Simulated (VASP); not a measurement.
# SrPd2 (Pnnm) in VASP: single point with PBE

Aim: the single point of SrPd2 with PBE.

All numbers are computed with VASP 6.6.1; they aren't measurements. Logs are shortened: lines on timing, memory, paths and dates and some standing lists are left out, and cuts for length are marked.

### Step 1. The cell of the first run

Symmetry: Pnnm, No. 58, orthorhombic system. Conventional cell: a = 4.977 Å, b = 6.074 Å, c = 3.792 Å, α = 90.00°, β = 90.00°, γ = 90.00°. Within 3.3 Å of Sr (site symmetry 2/m) lie 6 Pd at 2.51 to 2.52 Å. Pd (site symmetry m) has 12 Pd at 2.48 to 3.79 Å and 6 Sr at 2.51 to 4.04 Å within 4.1 Å.

### Step 2. Single point, PBE

The input, INCAR:

```
  PREC = Accurate
  ENCUT = 520
  EDIFF = 1E-6
  ISMEAR = 0
  SIGMA = 0.1
  LREAL = F
  LASPH = T
  NELM = 100
  ALGO = Normal
  ISIF = 2
  LWAVE = F
  LCHARG = F
  GGA = PE
  NBANDS = 39
```

The input, KPOINTS:

```
regular mesh
0
Gamma
  4 4 6
```

The input, POSCAR:

```
SrPd2
1.0
    4.9765146041      0.0000000000      0.0000000000
    0.0000000000      6.0737976694      0.0000000000
    0.0000000000      0.0000000000      3.7916728289
Sr Pd
2 4
Direct
    0.0000000000      0.0000000000      0.0000000000
    0.5000000000      0.5000000000      0.5000000000
    0.2004000000      0.3787000000      0.0000000000
    0.7996000000      0.6213000000      0.0000000000
    0.7004000000      0.1213000000      0.5000000000
    0.2996000000      0.8787000000      0.5000000000
```

Potentials or basis: VASP PAW PBE potentials, release 64 (Sr_sv, Pd).

The run is started by

```console
cat potpaw_PBE.64/Sr_sv/POTCAR potpaw_PBE.64/Pd/POTCAR > POTCAR
mpirun -np 1 vasp_std > vasp.out
```

OUTCAR:

```text
PREC = Accurate
   ENCUT = 520
   EDIFF = 1E-6
   ISMEAR = 0
   LREAL = F
   LASPH = T
   NELM = 100
   ISIF = 2
   GGA = PE

 ion  position               nearest neighbor table
   1  0.000  0.000  0.000-   3 2.51   4 2.51   5 2.52   6 2.52   5 2.52   6 2.52   4 3.90   3 3.90
                             5 4.04   5 4.04   6 4.04   6 4.04   2 4.36   2 4.36   2 4.36   2 4.36
   2  0.500  0.500  0.500-   5 2.51   6 2.51   3 2.52   4 2.52   3 2.52   4 2.52   5 3.90   6 3.90
                             3 4.04   3 4.04   4 4.04   4 4.04   1 4.36   1 4.36   1 4.36   1 4.36
   3  0.200  0.379  0.000-   4 2.48   1 2.51   2 2.52   2 2.52   4 3.33   1 3.90   2 4.04   2 4.04

   4  0.800  0.621  0.000-   3 2.48   1 2.51   2 2.52   2 2.52   3 3.33   1 3.90   2 4.04   2 4.04

   5  0.700  0.121  0.500-   6 2.48   2 2.51   1 2.52   1 2.52   6 3.33   2 3.90   1 4.04   1 4.04

   6  0.300  0.879  0.500-   5 2.48   2 2.51   1 2.52   1 2.52   5 3.33   2 3.90   1 4.04   1 4.04

  LATTYP: Found a simple orthorhombic cell.
 ALAT       =     3.7916728289
 B/A-ratio  =     1.3124852351
 C/A-ratio  =     1.6018781006

  Lattice vectors:

 A1 = (   0.0000000000,   0.0000000000,   3.7916728289)
 A2 = (   4.9765146041,   0.0000000000,   0.0000000000)
 A3 = (   0.0000000000,   6.0737976694,   0.0000000000)

Analysis of symmetry for initial positions (statically):
=====================================================================
 Subroutine PRICEL returns:
 Original cell was already a primitive cell.

 Routine SETGRP: Setting up the symmetry group for a
 simple orthorhombic supercell.

 Subroutine GETGRP returns: Found  8 space group operations
 (whereof  4 operations were pure point group operations)
 out of a pool of  8 trial point group operations.

The static configuration has the point symmetry C_2h.
 The point group associated with its full space group is D_2h.

Analysis of symmetry for dynamics (positions and initial velocities):
=====================================================================
 Subroutine PRICEL returns:
 Original cell was already a primitive cell.

 Routine SETGRP: Setting up the symmetry group for a
 simple orthorhombic supercell.

 Subroutine GETGRP returns: Found  8 space group operations
 (whereof  4 operations were pure point group operations)
 out of a pool of  8 trial point group operations.

The dynamic configuration has the point symmetry C_2h.
 The point group associated with its full space group is D_2h.

 Subroutine INISYM returns: Found  8 space group operations
 (whereof  4 operations are pure point group operations),
 and found     1 'primitive' translations

----------------------------------------------------------------------------------------

                                     Primitive cell

  volume of cell :     114.6084

  direct lattice vectors                    reciprocal lattice vectors
     4.976514604  0.000000000  0.000000000     0.200943849  0.000000000  0.000000000
     0.000000000  6.073797669  0.000000000     0.000000000  0.164641638  0.000000000
     0.000000000  0.000000000  3.791672829     0.000000000  0.000000000  0.263735835

  length of vectors
     4.976514604  6.073797669  3.791672829     0.200943849  0.164641638  0.263735835

  position of ions in fractional coordinates (direct lattice)
     0.000000000  0.000000000  0.000000000
     0.500000000  0.500000000  0.500000000
     0.200400000  0.378700000  0.000000000
     0.799600000  0.621300000  0.000000000
     0.700400000  0.121300000  0.500000000
     0.299600000  0.878700000  0.500000000

  ion indices of the primitive-cell ions
   primitive index   ion index
                 1           1
                 2           2
                 3           3
                 4           4
                 5           5
                 6           6

----------------------------------------------------------------------------------------

 KPOINTS: regular mesh

Automatic generation of k-mesh.
 Grid dimensions read from file:
 generate k-points for:    4    4    6

 Generating k-lattice:

  Cartesian coordinates                     Fractional coordinates (reciprocal lattice)
     0.050235962  0.000000000  0.000000000     0.250000000  0.000000000  0.000000000
     0.000000000  0.041160410  0.000000000     0.000000000  0.250000000  0.000000000
     0.000000000  0.000000000  0.043955973     0.000000000  0.000000000  0.166666667

  Length of vectors
     0.050235962  0.041160410  0.043955973

  Shift w.r.t. Gamma in fractional coordinates (k-lattice)
     0.000000000  0.000000000  0.000000000

 Subroutine IBZKPT returns following result:
 ===========================================

 Found     36 irreducible k-points:

 Following reciprocal coordinates:
            Coordinates               Weight
  0.000000  0.000000  0.000000      1.000000
  0.250000  0.000000  0.000000      2.000000
  0.500000  0.000000  0.000000      1.000000
  0.000000  0.250000  0.000000      2.000000
  0.250000  0.250000  0.000000      4.000000
  0.500000  0.250000  0.000000      2.000000
[... 16 lines left out ...]
  0.250000  0.250000  0.333333      8.000000
  0.500000  0.250000  0.333333      4.000000
 [... further k-points ...]
   k-points           NKPTS =     36   k-points in BZ     NKDIM =     36   number of bands    NBANDS=     39
   number of dos      NEDOS =    301   number of ions     NIONS =      6
   total plane-waves  NPLWV =  53760
   dimension x,y,z NGX =    40 NGY =   48 NGZ =   28
   dimension x,y,z NGXF=    80 NGYF=   96 NGZF=   56
   ions per type =               2   4
   NGX,Y,Z   is equivalent  to a cutoff of  13.36, 13.14, 12.28 a.u.
   NGXF,Y,Z  is equivalent  to a cutoff of  26.72, 26.28, 24.55 a.u.
 SYSTEM =  unknown system
   PREC   = accura    normal or accurate (medium, high low for compatibility)
   ISTART =      0    job   : 0-new  1-cont  2-samecut
   ICHARG =      2    charge: 1-file 2-atom 10-const
   ISPIN  =      1    spin polarized calculation?
   LNONCOLLINEAR =      F non collinear calculations
   LSORBIT =      F    spin-orbit coupling
   LASPH  =      T    aspherical Exc in radial PAW
   ENCUT  =  520.0 eV  38.22 Ry    6.18 a.u.   9.25 11.29  7.05*2*pi/ulx,y,z
   NELM   =    100;   NELMIN=  2; NELMDL= -5     # of ELM steps
   EDIFF  = 0.1E-05   stopping-criterion for ELM
   LREAL  =      F    real-space projection
   EDIFFG = 0.1E-04   stopping-criterion for IOM
   NSW    =      0    number of steps for IOM
   IBRION =     -1    ionic relax: 0-MD 1-quasi-New 2-CG
   NFREE  =      0    steps in history (QN), initial steepest desc. (CG)
   ISIF   =      2    stress and relaxation
   ISYM   =      2    0-nonsym 1-usesym 2-fastsym
   POTIM  = 0.5000    time-step for ionic-motion
   TEBEG  =    0.0;   TEEND  =   0.0 temperature during run
   PSTRESS=    0.0 pullay stress
   NELECT =      60.0000    total number of electrons
   NUPDOWN=      -1.0000    fix difference up-down
   EMIN   =  10.00;   EMAX   =-10.00  energy-range for DOS
   EFERMI =   0.00;   METHOD = LEGACY
   ISMEAR =     0;   SIGMA  =   0.10  broadening in eV -4-tet -1-fermi 0-gaus
   EFERMI_NEDOS =   21; number of points for ismear=-14 and -15
   IALGO  =     38    algorithm
   IMIX   =      4    mixing-type and parameters
     AMIX     =   0.40;   BMIX     =  1.00
     AMIX_MAG =   1.60;   BMIX_MAG =  1.00
  volume/ion in A,a.u.               =      19.10       128.90
  Fermi-wavevector in a.u.,A,eV,Ry     =   1.319430  2.493362 23.686330  1.740896
  Thomas-Fermi vector in A             =   2.449329
   LORBIT       =      0    0 simple, 1 ext, 2 COOP (PROOUT), +10 PAW based schemes
   GGA     = PE    functional components
   LHFCALC =     F    Hartree Fock is set to
   AEXX    =    0.0000 exact exchange contribution
   IVDW    =     0    specifies the selected vdW correction
   LEPSILON=     F    determine dielectric tensor
   LRPA    =     F    only Hartree local field effects (RPA)
 non-spin polarized calculation
 Gauss-broadening in eV      SIGMA  =   0.10
  energy-cutoff  :      520.00
  volume of cell :      114.61
 maximum number of plane-waves:      3120
 NGX is ok and might be reduce to    40
   NGX = 19   NGY = 23   NGZ = 15

 number of electron      59.9999999 magnetization

 Free energy of the ion-electron system (eV)
  ---------------------------------------------------
  ext. energy  EPLUGINS =         0.00000000
  ---------------------------------------------------
  free energy    TOTEN  =       -18.73071631 eV

  energy without entropy =      -18.72616659  energy(sigma->0) =      -18.72844145

 E-fermi :   6.7680     XC(G=0): -11.3489

 val. band max:        6.6962232043   @ k =   0.2500   0.2500   0.0000
 cond. band min:       6.8290454587   @ k =   0.0000   0.2500   0.3333
 fundamental gap:      0.1328222543
 Fermi energy:         6.7680146733

 k-point     1 :       0.0000    0.0000    0.0000
  band No.  band energies     occupation
      1     -27.7546      2.00000
      2     -27.7128      2.00000
      3     -10.2964      2.00000
      4     -10.2471      2.00000
      5     -10.1531      2.00000
      6     -10.1227      2.00000
[... 31 lines left out ...]
     38      12.1960      0.00000
     39      13.2626      0.00000

 k-point     2 :       0.2500    0.0000    0.0000
  band No.  band energies     occupation
      1     -27.7480      2.00000
      2     -27.7184      2.00000
      3     -10.2773      2.00000
      4     -10.2406      2.00000
      5     -10.1442      2.00000
      6     -10.1441      2.00000
[... 31 lines left out ...]
     38      12.4160      0.00000
     39      13.0279      0.00000

 k-point     3 :       0.5000    0.0000    0.0000
  band No.  band energies     occupation
      1     -27.7327      2.00000
      2     -27.7327      2.00000
      3     -10.2388      2.00000
      4     -10.2388      2.00000
      5     -10.1567      2.00000
      6     -10.1567      2.00000
[... 832 lines left out ...]
 k-point    23 :       0.2500    0.2500    0.3333
  band No.  band energies     occupation
      1     -27.7192      2.00000
      2     -27.7088      2.00000
      3     -10.4206      2.00000
      4     -10.3781      2.00000
      5     -10.2221      2.00000
      6     -10.1705      2.00000
[... 31 lines left out ...]
     38      12.1453      0.00000
     39      12.2510      0.00000

 k-point    24 :       0.5000    0.2500    0.3333
  band No.  band energies     occupation
      1     -27.7138      2.00000
      2     -27.7138      2.00000
      3     -10.3851      2.00000
      4     -10.3851      2.00000
      5     -10.2124      2.00000
      6     -10.2124      2.00000
[... 31 lines left out ...]
     38      11.4256      0.00000
     39      12.9734      0.00000

 [... further k-points ...]

------------------------ aborting loop because EDIFF is reached ----------------------------------------

  FORCE on cell =-STRESS in cart. coord.  units (eV):
  Direction    XX          YY          ZZ          XY          YZ          ZX
  --------------------------------------------------------------------------------------
  -------------------------------------------------------------------------------------
  Total       19.9174582     23.6013558     24.9781848      0.0000000      0.0000000      0.0000000
  in kB      278.4376989    329.9370405    349.1845322      0.0000000      0.0000000      0.0000000
  external PRESSURE =     319.1864239 kB  Pullay stress =       0.0000000 kB

 VOLUME and BASIS-vectors are now :
 -----------------------------------------------------------------------------
  energy-cutoff  :      520.00
  volume of cell :      114.61
      direct lattice vectors                 reciprocal lattice vectors
     4.976514604  0.000000000  0.000000000     0.200943849  0.000000000  0.000000000
     0.000000000  6.073797669  0.000000000     0.000000000  0.164641638  0.000000000
     0.000000000  0.000000000  3.791672829     0.000000000  0.000000000  0.263735835

 POSITION                                       TOTAL-FORCE (eV/Angst)
 -----------------------------------------------------------------------------------
      0.00000      0.00000      0.00000         0.000000      0.000000      0.000000
      2.48826      3.03690      1.89584         0.000000      0.000000      0.000000
      0.99729      2.30015      0.00000        -0.385853     -0.171128      0.000000
      3.97922      3.77365      0.00000         0.385853      0.171128      0.000000
      3.48555      0.73675      1.89584        -0.385853      0.171128      0.000000
      1.49096      5.33705      1.89584         0.385853     -0.171128     -0.000000
 -----------------------------------------------------------------------------------
    total drift:                               -0.000000     -0.000000     -0.000000

  FREE ENERGIE OF THE ION-ELECTRON SYSTEM (eV)
  ---------------------------------------------------
  free  energy   TOTEN  =       -18.7307163116 eV

  energy  without entropy=      -18.7261665940  energy(sigma->0) =      -18.72844145
```

Wall time 60 s (1 thread of Intel Xeon 6975P-C (Granite Rapids), shared host); peak memory 0.29 GiB.

What came out:

```yaml
Free_energy: -18.7307 eV
Pressure: 31.9 GPa
Largest_force: 0.422 eV/Å
Band_gap_on_the_k_mesh: zero (bands 30 and 31 overlap by 0.95 eV)
```

Forces in eV/Å, atoms in the order of the input:
```
Sr   0.000  0.000  0.000
Sr   0.000  0.000  0.000
Pd  -0.386 -0.171  0.000
Pd   0.386  0.171  0.000
Pd  -0.386  0.171  0.000
Pd   0.386 -0.171  0.000
```

Caveat: the stress differs along the axes, from 28 to 35 GPa.

The gap in the log of VASP goes by the Fermi energy; the results here count the filled bands.